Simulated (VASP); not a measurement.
Crystal: TiCl2F.

```
Ti Cl F
1.0
     2.95000   -4.90000    0.00000
     2.95000    4.90000    0.00000
    -1.79230    0.00000    5.51613
Ti Cl F
2 4 2
Direct
  0.16700 0.83300 0.00000
  0.83300 0.16700 0.00000
  0.57500 0.92500 0.22500
  0.42500 0.07500 0.77500
  0.92500 0.57500 0.22500
  0.07500 0.42500 0.77500
  0.78000 0.78000 0.80000
  0.22000 0.22000 0.20000
```

The cell was built by a generator and needn't be a form met in nature.

```yaml
Program: VASP 6.6.1
Task: relaxation of cell and atoms
Functional: PBE
Potentials_or_basis: VASP PAW PBE potentials, release 64 (Ti_sv, Cl, F)
Cutoff: 520 eV
k_mesh: 3 × 3 × 3
Occupations: gaussian, width 0.15 eV
Spin: no spin polarisation
```

At the start: pressure 7.1 GPa; volume 19.93 Å³/atom.

Question: How do energy, volume and symmetry change on relaxing?

Answer: Over 16 steps the energy falls by 217.0 meV/atom and the volume is 21.69 Å³/atom (+8.8 %); space group C2/m (No. 12, to 0.05 Å).

Step by step:
| step | energy change (eV) | largest force (eV/Å) | pressure (GPa) | volume (Å³) |
| --- | --- | --- | --- | --- |
| 1 | 0.0000 | 2.6569 | 7.06 | 159.47 |
| 2 | -0.9914 | 1.3195 | -5.46 | 180.24 |
| 3 | -1.1961 | 1.5313 | -2.99 | 173.35 |
| 4 | -1.4195 | 0.9829 | 0.59 | 166.71 |
| 5 | -1.4208 | 0.8682 | 0.33 | 167.11 |
| 6 | -1.5413 | 0.6822 | 0.75 | 166.46 |
| 7 | -1.6062 | 0.3644 | 1.57 | 165.42 |
| 8 | -1.6641 | 0.2540 | 0.06 | 168.78 |
| 9 | -1.6650 | 0.2448 | -0.31 | 169.36 |
| 10 | -1.6912 | 0.1612 | 0.29 | 169.09 |
| 11 | -1.6928 | 0.2062 | 0.56 | 168.97 |
| 12 | -1.7106 | 0.1161 | 0.26 | 170.41 |
| 13 | -1.7180 | 0.1651 | -0.04 | 171.95 |
| 14 | -1.7302 | 0.1559 | 0.09 | 172.38 |
| 15 | -1.7310 | 0.1613 | 0.21 | 172.53 |
| 16 | -1.7358 | 0.0726 | 0.11 | 173.49 |

Final structure:
```
Ti Cl F
1.0
     2.95212   -4.79838   -0.04235
     2.95212    4.79838   -0.04235
    -1.84645    0.00000    6.15032
Ti Cl F
2 4 2
Direct
  0.16929 0.83071 0.00000
  0.83071 0.16929 0.00000
  0.58215 0.92755 0.24321
  0.41785 0.07245 0.75679
  0.92755 0.58215 0.24321
  0.07245 0.41785 0.75679
  0.82305 0.82305 0.84442
  0.17695 0.17695 0.15558
```

Caveat: the k mesh is coarse (spacing up to 0.43 Å⁻¹), so the values aren't converged; this functional lacks dispersion, which binds the layers, so the pressure and a relaxed spacing across them are unreliable; the relaxation stopped at a loose force limit of 0.08 eV/Å, so its end isn't a converged minimum.

Timing: the PBE cell relaxation behind this (8 atoms in its input) took 5.6 min of wall time on one MPI rank of Intel Xeon Platinum 8488C (Sapphire Rapids). Launch command: `mpirun -np 1 vasp_std > vasp.out`. The host was shared, so the time is rough.
